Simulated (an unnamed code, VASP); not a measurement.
# Cross-check of Si between VASP and the unnamed code, part 3 of 3

One calculation is typed for both programs; each brings its own data sets. How far apart do they land? The cell is taken from a series of runs on this material, whose earlier steps may have relaxed, scaled, displaced or heated it; both programs get it as it stands.

VASP 6.6.1 and the unnamed code.

So far: The starting structure; the unnamed code: single point, PBE with D4, pair 1; VASP: single point, PBE with D4, pair 1; Differences; the unnamed code: single point, PBE with D4, pair 2.

### 6. VASP: single point, PBE with D4, pair 2

Level of this step: PBE with D4; plane waves and PAW (Si) (VASP).

The same cell, functional, mesh and smearing now go to VASP, with its own data sets.

Input file INCAR:

```
SYSTEM = Si
PREC = Accurate
ENCUT = 400
EDIFF = 1E-06
NELM = 120
ISMEAR = -1
SIGMA = 0.025
LREAL = .FALSE.
ALGO = Normal
GGA = PE
IVDW = 13
NBANDS = 72
LORBIT = 11
LWAVE = .FALSE.
LCHARG = .FALSE.
ISIF = 2
LASPH = .TRUE.
GGA_COMPAT = .FALSE.
EFERMI = MIDGAP
KPAR = 4
```

Input file POSCAR:

```
Si
1.0
   13.9174000000      0.0000000000      0.0000000000
   -6.9587000000     12.0528200000      0.0000000000
    0.0000000000      0.0000000000     16.1700000000
Si
26
Direct
    0.2525800000      0.8917700000      0.6355200000
    0.2177700000      0.7266100000      0.5718300000
    0.3332500000      0.6665000000      0.6274500000
    0.2732500000      0.4909500000      0.5718600000
    0.5608700000      0.9701000000      0.5923900000
    0.5088300000      0.7820900000      0.5718300000
    0.1841500000      0.1269800000      0.5897100000
    0.1336100000      0.9386600000      0.5713400000
    0.4093700000      0.4390500000      0.5922100000
    0.3722700000      0.2588700000      0.5800300000
    0.6391300000      0.7472000000      0.6355300000
    0.6004500000      0.5751700000      0.5808600000
    0.8728800000      0.0570400000      0.5898600000
    0.8051400000      0.8662800000      0.5715900000
    0.4931400000      0.2060800000      0.6297700000
    0.4247300000      0.0249500000      0.5809400000
    0.7130400000      0.5067700000      0.6301000000
    0.6666800000      0.3333500000      0.5738000000
    0.9428400000      0.8156100000      0.5898300000
    0.8865800000      0.6274800000      0.5799200000
    0.7938000000      0.2869300000      0.6298400000
    0.7409700000      0.1132800000      0.5800000000
    0.0297800000      0.5905300000      0.5923400000
    0.9749700000      0.3995600000      0.5809500000
    0.1081500000      0.3605700000      0.6356300000
    0.0611900000      0.1947800000      0.5712700000
```

Input file KPOINTS:

```
Automatic mesh
0
Gamma
3 3 1
0 0 0
```

The projector-augmented-wave data sets are Si (PBE family, release 64).

On the command line:

```sh
mpirun -np 8 vasp_std
```

Numbers of over 12 decimals in the logs are rounded to 6 here.

Log:

```text
[banner, memory and clock lines left out]
running    8 mpi-ranks, on    1 nodes
[...]
[... a notice as in an earlier step ...]

 [... a notice as in an earlier step ...]

 LDA part: xc-table for (Slater+PW92), standard interpolation
 POSCAR, INCAR and KPOINTS ok, starting setup
[...]
entering main loop
       N       E                     dE             d eps       ncg     rms          rms(c)
DAV:   1     0.508765990359E+03    0.50877E+03   -0.25061E+04   752   0.776E+02
DAV:   2    -0.558531437165E+02   -0.56462E+03   -0.54113E+03  1016   0.159E+02
DAV:   3    -0.124113860001E+03   -0.68261E+02   -0.67592E+02   848   0.540E+01
DAV:   4    -0.126665690320E+03   -0.25518E+01   -0.25415E+01   984   0.135E+01
[...]
DAV:  22    -0.122540339153E+03   -0.16511E-04   -0.83101E-07   600   0.166E-03    0.490E-04
DAV:  23    -0.122540343201E+03   -0.40477E-05   -0.26819E-07   552   0.842E-04    0.508E-04
DAV:  24    -0.122540343753E+03   -0.55178E-06   -0.34502E-08   544   0.435E-04
   1 F= -.12810394E+03 E0= -.12810057E+03  d E =-.673673E-02
```

OUTCAR, selected parts (step 6):

```text
  Edisp (eV):   -5.56360

  Total     -19.32633   -19.30213    -5.75941    -0.00666     0.01028     0.00333
  in kB     -11.41572   -11.40142    -3.40198    -0.00393     0.00607     0.00197
  external pressure =       -8.74 kB  Pullay stress =        0.00 kB

 POSITION                                       TOTAL-FORCE (eV/Angst)
 -----------------------------------------------------------------------------------
     -2.69030     10.74834     10.27636         0.194621      0.046048     -0.954760
     -2.02547      8.75770      9.24649        -0.445969     -0.359786      0.701470
      0.00000      8.03320     10.14587         0.001143      0.005688     -0.899846
      0.38656      5.91733      9.24698         0.534033     -0.210137      0.698972
      1.05522     11.69244      9.57895        -0.501946     -0.144677     -0.013392
      1.63926      9.42639      9.24649        -0.084077      0.563520      0.702531
      1.67927      1.53047      9.53561        -0.152896     -0.117476     -0.042018
     -4.67235     11.31350      9.23857        -0.815873      0.373221      0.274425
      2.64215      5.29179      9.57604         0.126151      0.507214     -0.010136
      3.37963      3.12011      9.37909        -0.656530     -0.221646      0.090331
      3.69549      9.00587     10.27652        -0.056855     -0.190877     -0.956071
      4.35427      6.93242      9.39251        -0.380191     -0.443826      0.677789
     11.75130      0.68749      9.53804         0.175746     -0.072535     -0.044772
      5.17727     10.44112      9.24261         0.729808      0.515662      0.269761
[...]
-----------------------------------------------------------------------------------
    total drift:                                0.000022     -0.000076      0.000466

  FREE ENERGIE OF THE ION-ELECTRON SYSTEM (eV)
  ---------------------------------------------------
  free  energy   TOTEN  =      -128.1039428458 eV

  energy  without entropy=     -128.0972061116  energy(sigma->0) =     -128.10057448

[... 2 parts as in an earlier step ...]

[... 1 further part left out ...]
[key lines of the parts left out:]
E-fermi :  -2.5733
```

### 7. Comparison

The two programs side by side:

```csv
quantity,unnamed code,VASP,difference
gap on the k mesh (eV),0.115,0.116,0.000
```

Forces on 8 of the 26 atoms, those with the largest forces and the largest differences (eV/Å; atoms numbered as in POSCAR):

```csv
atom,"unnamed code x, y, z","VASP x, y, z"
Si1,"0.196, 0.045, -0.943","0.195, 0.046, -0.955"
Si3,"0.001, 0.006, -0.887","0.001, 0.006, -0.900"
Si8,"-0.815, 0.373, 0.268","-0.816, 0.373, 0.274"
Si11,"-0.058, -0.191, -0.944","-0.057, -0.191, -0.956"
Si14,"0.729, 0.515, 0.263","0.730, 0.516, 0.270"
Si18,"0.000, -0.001, 1.060","0.000, -0.001, 1.072"
Si25,"-0.141, 0.148, -0.947","-0.141, 0.146, -0.959"
Si26,"0.082, -0.891, 0.272","0.082, -0.892, 0.278"
```

The forces differ by 5.2 meV/Å r.m.s., which is 1.1 % of the r.m.s. force of 0.464 eV/Å (both taken over all components). A gap on the mesh is an upper bound, since the band edges may lie between its points. Where the cell holds vacuum, a pressure given here is an average over it and none of the material.

### 8. VASP: single point, PBE with D4, pair 3

A single point takes one fixed geometry, so differences don't come from the geometry; what else differs is listed under the comparison. This pair takes another cell of the material, with 52 atoms against 26 for the pair before.

Input file INCAR:

```
SYSTEM = Si
PREC = Accurate
ENCUT = 400
EDIFF = 1E-06
NELM = 120
ISMEAR = -1
SIGMA = 0.025
LREAL = Auto
ALGO = Normal
GGA = PE
IVDW = 13
NBANDS = 144
LORBIT = 11
LWAVE = .FALSE.
LCHARG = .FALSE.
ISIF = 2
LASPH = .TRUE.
GGA_COMPAT = .FALSE.
KPAR = 4
```

Input file POSCAR:

```
Si
1.0
   13.9174000000      0.0000000000      0.0000000000
   -6.9587000000     12.0528200000      0.0000000000
    0.0000000000      0.0000000000     16.1700000000
Si
52
Direct
    0.1289400000      0.1797300000      0.3978900000
    0.1803100000      0.0511000000      0.3714400000
    0.2061300000      0.4889300000      0.3994000000
    0.2567900000      0.3598700000      0.3702400000
    0.2814400000      0.7949400000      0.3985300000
    0.3339100000      0.6667600000      0.3714300000
    0.3601600000      0.1038500000      0.3987100000
    0.4100800000      0.9740100000      0.3710400000
    0.4361100000      0.4110000000      0.3981800000
    0.4873300000      0.2814500000      0.3712100000
    0.5119900000      0.7178400000      0.3986100000
    0.5653300000      0.5908400000      0.3709900000
    0.5906400000      0.0270100000      0.3987800000
    0.6412400000      0.8970700000      0.3721700000
    0.6663700000      0.3333100000      0.3981300000
    0.7186900000      0.2058000000      0.3715100000
    0.7449200000      0.6416500000      0.3983900000
    0.7951500000      0.5115900000      0.3718600000
    0.8215300000      0.9481300000      0.3980100000
    0.8709000000      0.8211500000      0.3717600000
    0.8962200000      0.2544300000      0.3970700000
    0.9484400000      0.1267200000      0.3701000000
    0.9750500000      0.5644900000      0.3984500000
    0.0258900000      0.4351900000      0.3699000000
    0.0513100000      0.8703600000      0.3982800000
    0.1030000000      0.7442500000      0.3706900000
    0.2557400000      0.8974400000      0.6288500000
    0.2044600000      0.7179600000      0.6009800000
    0.3312100000      0.6664100000      0.6289300000
    0.2824400000      0.4863000000      0.6021100000
    0.5635300000      0.9741400000      0.6278600000
    0.5115100000      0.7937000000      0.6002100000
    0.1794500000      0.1290000000      0.6286600000
    0.1274700000      0.9475600000      0.6016200000
    0.4088500000      0.4352400000      0.6287700000
    0.3593100000      0.2562400000      0.6018800000
    0.6406000000      0.7448900000      0.6292100000
    0.5894400000      0.5644900000      0.6017300000
    0.8722900000      0.0509200000      0.6287900000
    0.8205700000      0.8722100000      0.6022400000
    0.4866200000      0.2055300000      0.6295100000
    0.4354900000      0.0256000000      0.6012000000
    0.7175900000      0.5136000000      0.6279400000
    0.6658400000      0.3332300000      0.6022300000
    0.9502600000      0.8209700000      0.6291400000
    0.8977600000      0.6399900000      0.6024300000
    0.7949900000      0.2817800000      0.6289000000
    0.7428900000      0.1017500000      0.6010800000
    0.0257500000      0.5897100000      0.6293200000
    0.9736500000      0.4102600000      0.6008700000
    0.1031600000      0.3582600000      0.6289300000
    0.0503200000      0.1786200000      0.6021600000
```

KPOINTS is that of step 6.

On the command line:

```sh
mpirun -np 8 vasp_std
```

Log:

```text
[banner, memory and clock lines left out]
running    8 mpi-ranks, on    1 nodes
[...]
[... a notice as in an earlier step ...]

 LDA part: xc-table for (Slater+PW92), standard interpolation
 POSCAR, INCAR and KPOINTS ok, starting setup
[...]
entering main loop
       N       E                     dE             d eps       ncg     rms          rms(c)
DAV:   1     0.848543063345E+03    0.84854E+03   -0.57905E+04  1456   0.859E+02
DAV:   2    -0.159497882489E+03   -0.10080E+04   -0.96241E+03  1896   0.172E+02
DAV:   3    -0.252423760366E+03   -0.92926E+02   -0.91260E+02  1648   0.502E+01
DAV:   4    -0.256278245545E+03   -0.38545E+01   -0.38240E+01  2136   0.119E+01
[...]
DAV:  19    -0.249428141245E+03   -0.39878E-04   -0.11600E-06  1272   0.179E-03    0.132E-03
DAV:  20    -0.249428156072E+03   -0.14827E-04   -0.65405E-07  1072   0.131E-03    0.541E-04
DAV:  21    -0.249428156092E+03   -0.20422E-07   -0.66449E-08   936   0.508E-04
   1 F= -.26494999E+03 E0= -.26493227E+03  d E =-.354380E-01
```

OUTCAR, selected parts (step 8):

```text
  Edisp (eV):  -15.52183

  Total      -8.26465    -9.45958   -12.66112     0.78092    -0.76259     0.17559
  in kB      -4.88178    -5.58761    -7.47869     0.46128    -0.45045     0.10372
  external pressure =       -5.98 kB  Pullay stress =        0.00 kB

 POSITION                                       TOTAL-FORCE (eV/Angst)
 -----------------------------------------------------------------------------------
      0.54382      2.16625      6.43388        -0.057896      0.169036      0.397443
      2.15386      0.61590      6.00618         0.098099     -0.037240     -0.022685
     -0.53352      5.89299      6.45830        -0.017298     -0.273982      0.378206
      1.06962      4.33745      5.98678        -0.039600     -0.102271     -0.014893
     -1.61484      9.58127      6.44423         0.218533     -0.057530      0.420557
      0.00738      8.03634      6.00602        -0.237748      0.155119     -0.215460
      4.28983      1.25169      6.44714        -0.089990     -0.298382      0.294854
     -1.07060     11.73957      5.99972        -0.022272      0.048522      0.013770
      3.20949      4.95371      6.43857         0.180981     -0.246489      0.257877
      4.82384      3.39227      6.00247        -0.271844      0.391058     -0.140894
      2.13034      8.65200      6.44552         0.199862      0.036988      0.442799
      3.75645      7.12129      5.99891        -0.065863      0.037440      0.018816
      8.03222      0.32555      6.44827         0.145422     -0.093581      0.261650
      2.68195     10.81222      6.01799         0.041779      0.212822     -0.028724
[...]
-----------------------------------------------------------------------------------
    total drift:                               -0.008289      0.003443     -0.002832

  FREE ENERGIE OF THE ION-ELECTRON SYSTEM (eV)
  ---------------------------------------------------
  free  energy   TOTEN  =      -264.9499862706 eV

  energy  without entropy=     -264.9145482602  energy(sigma->0) =     -264.93226727

[... 1 part as in an earlier step ...]

[... 2 further parts left out ...]
[key lines of the parts left out:]
E-fermi :  -0.6039
```

### 9. The unnamed code: single point, PBE with D4, pair 3

The same cell, functional, mesh and smearing now go to the unnamed code, which takes its cutoff from its data sets.

The cell is taken from a series of runs on this material, whose earlier steps may have relaxed, scaled, displaced or heated it; both programs get it as it stands.

Input file input.yaml:

```yaml
crystal:
  lattice:
    - [13.9174, 0.0, 0.0]
    - [-6.9587, 12.05282, 0.0]
    - [0.0, 0.0, 16.17]
  atoms:
    - { symbol: Si, position: [0.12894, 0.17973, 0.39789] }
    - { symbol: Si, position: [0.18031, 0.0511, 0.37144] }
    - { symbol: Si, position: [0.20613, 0.48893, 0.3994] }
    - { symbol: Si, position: [0.25679, 0.35987, 0.37024] }
    - { symbol: Si, position: [0.28144, 0.79494, 0.39853] }
    - { symbol: Si, position: [0.33391, 0.66676, 0.37143] }
    - { symbol: Si, position: [0.36016, 0.10385, 0.39871] }
    - { symbol: Si, position: [0.41008, 0.97401, 0.37104] }
    - { symbol: Si, position: [0.43611, 0.411, 0.39818] }
    - { symbol: Si, position: [0.48733, 0.28145, 0.37121] }
    - { symbol: Si, position: [0.51199, 0.71784, 0.39861] }
    - { symbol: Si, position: [0.56533, 0.59084, 0.37099] }
    - { symbol: Si, position: [0.59064, 0.02701, 0.39878] }
    - { symbol: Si, position: [0.64124, 0.89707, 0.37217] }
    - { symbol: Si, position: [0.66637, 0.33331, 0.39813] }
    - { symbol: Si, position: [0.71869, 0.2058, 0.37151] }
    - { symbol: Si, position: [0.74492, 0.64165, 0.39839] }
    - { symbol: Si, position: [0.79515, 0.51159, 0.37186] }
    - { symbol: Si, position: [0.82153, 0.94813, 0.39801] }
    - { symbol: Si, position: [0.8709, 0.82115, 0.37176] }
    - { symbol: Si, position: [0.89622, 0.25443, 0.39707] }
    - { symbol: Si, position: [0.94844, 0.12672, 0.3701] }
    - { symbol: Si, position: [0.97505, 0.56449, 0.39845] }
    - { symbol: Si, position: [0.02589, 0.43519, 0.3699] }
    - { symbol: Si, position: [0.05131, 0.87036, 0.39828] }
    - { symbol: Si, position: [0.103, 0.74425, 0.37069] }
    - { symbol: Si, position: [0.25574, 0.89744, 0.62885] }
    - { symbol: Si, position: [0.20446, 0.71796, 0.60098] }
    - { symbol: Si, position: [0.33121, 0.66641, 0.62893] }
    - { symbol: Si, position: [0.28244, 0.4863, 0.60211] }
    - { symbol: Si, position: [0.56353, 0.97414, 0.62786] }
    - { symbol: Si, position: [0.51151, 0.7937, 0.60021] }
    - { symbol: Si, position: [0.17945, 0.129, 0.62866] }
    - { symbol: Si, position: [0.12747, 0.94756, 0.60162] }
    - { symbol: Si, position: [0.40885, 0.43524, 0.62877] }
    - { symbol: Si, position: [0.35931, 0.25624, 0.60188] }
    - { symbol: Si, position: [0.6406, 0.74489, 0.62921] }
    - { symbol: Si, position: [0.58944, 0.56449, 0.60173] }
    - { symbol: Si, position: [0.87229, 0.05092, 0.62879] }
    - { symbol: Si, position: [0.82057, 0.87221, 0.60224] }
    - { symbol: Si, position: [0.48662, 0.20553, 0.62951] }
    - { symbol: Si, position: [0.43549, 0.0256, 0.6012] }
    - { symbol: Si, position: [0.71759, 0.5136, 0.62794] }
    - { symbol: Si, position: [0.66584, 0.33323, 0.60223] }
    - { symbol: Si, position: [0.95026, 0.82097, 0.62914] }
    - { symbol: Si, position: [0.89776, 0.63999, 0.60243] }
    - { symbol: Si, position: [0.79499, 0.28178, 0.6289] }
    - { symbol: Si, position: [0.74289, 0.10175, 0.60108] }
    - { symbol: Si, position: [0.02575, 0.58971, 0.62932] }
    - { symbol: Si, position: [0.97365, 0.41026, 0.60087] }
    - { symbol: Si, position: [0.10316, 0.35826, 0.62893] }
    - { symbol: Si, position: [0.05032, 0.17862, 0.60216] }
kpoints:
  mp_grid: { grid: [3, 3, 1] }
hamiltonian:
  xc: pbe
  dispersion: d4
scf:
  occupations: { method: fermi_dirac, width: 0.025 }
output:
  forces: true
```

On the command line:

```sh
dft run input.yaml --threads 4 --pin off --max-ram 15872MiB --backend cpu --events-out ev --progress --plain --runs-dir out
```

Log:

```text
[...]
Crystal: 52 atoms, lattice volume = 2712.419 Å³
Basis set: ecut = 420 eV, 53041 PW (Γ), exchange–correlation on 192×192×240 points (8 copies of the dense FFT grid, shifted against one another)
Bands: 156, of which v1, the nominal top of the filled ones, is band 104 counted from 1 (103 counted from 0)
Symmetry: 1 space group operations
[...]
k-points: 5 of 9 (time reversal used)
[...]
atom   5  Si     0.21917315    -0.05680567     0.42603457
  atom   6  Si    -0.23813889     0.15562193    -0.21885980
  atom   7  Si    -0.09136825    -0.29934579     0.30064636
  atom   8  Si    -0.02240620     0.04803356     0.00780457
[...]
atom  49  Si     0.10084825    -0.00454423     0.06243609
  atom  50  Si     0.22965963    -0.22715870    -0.26264234
  atom  51  Si    -0.30700877    -0.04367446     0.01096173
  atom  52  Si     0.11543060     0.31321651    -0.48177229
  max |Σ_I F_I| component: 2.94e-5 eV/Å
[key lines of the parts left out:]
SCF converged after 11 iterations
Free energy (F): -33044.994697 eV
Fermi energy:    -0.446489 eV
```

The job ended after 96 s (4 threads of Arm Neoverse V1, shared host; peak memory 7 GiB).

### 10. Side by side

What differs besides the data sets and the points named for the pairs above, as far as they apply: the cutoff is 420 eV in the unnamed code and 400 eV in VASP (PREC = Accurate, projectors in real space). Total energies have different zeros and are not compared.

Forces on 10 of the 52 atoms, those with the largest forces and the largest differences (eV/Å; atoms numbered as in POSCAR):

```csv
atom,"unnamed code x, y, z","VASP x, y, z"
Si3,"-0.017, -0.273, 0.385","-0.017, -0.274, 0.378"
Si15,"0.075, -0.075, 0.688","0.074, -0.075, 0.683"
Si19,"-0.548, 0.064, 0.518","-0.547, 0.064, 0.513"
Si20,"0.465, -0.357, -0.121","0.464, -0.356, -0.115"
Si28,"-0.049, 0.066, -0.448","-0.048, 0.067, -0.442"
Si30,"-0.344, 0.242, -0.448","-0.344, 0.242, -0.442"
Si32,"-0.180, 0.060, -0.386","-0.179, 0.062, -0.379"
Si34,"0.197, 0.345, -0.465","0.197, 0.344, -0.459"
Si44,"0.116, 0.050, -0.613","0.115, 0.049, -0.610"
Si52,"0.115, 0.313, -0.482","0.116, 0.312, -0.476"
```

The forces differ by 3.3 meV/Å r.m.s., which is 1.4 % of the r.m.s. force of 0.231 eV/Å (both taken over all components). Where the cell holds vacuum, a pressure given here is an average over it and none of the material.

### 11. Summary of results

| Item | Value |
| --- | --- |
| r.m.s. force difference (single point, PBE with D4, pair 1) | 1.1 % of the r.m.s. force |
| r.m.s. force difference (single point, PBE with D4, pair 2) | 1.1 % of the r.m.s. force |
| r.m.s. force difference (single point, PBE with D4, pair 3) | 1.4 % of the r.m.s. force |

What this shows: The r.m.s. force difference is 1.4 % of the r.m.s. force (single point, PBE with D4, pair 3), within the 3 % picked in this series as the mark of a large difference. Such differences can come from data sets, numerical settings and the points named under the comparisons, not from the functional's error against experiment.

[Lines on the potential files, build, host, timing and source positions are cut from VASP's logs without a mark.]

[Logs are printed without paths, hosts, clocks, repeated set-up lines and the standing remarks that a program may print on its own settings, such as how far it seeks lower states.]

[Hosts, paths, dates, database ids (printed as entryN), source tags and the programs' standing remarks are cut or masked in the printed files.]

[VASP runs that did not converge can be left out without a line of their own.]
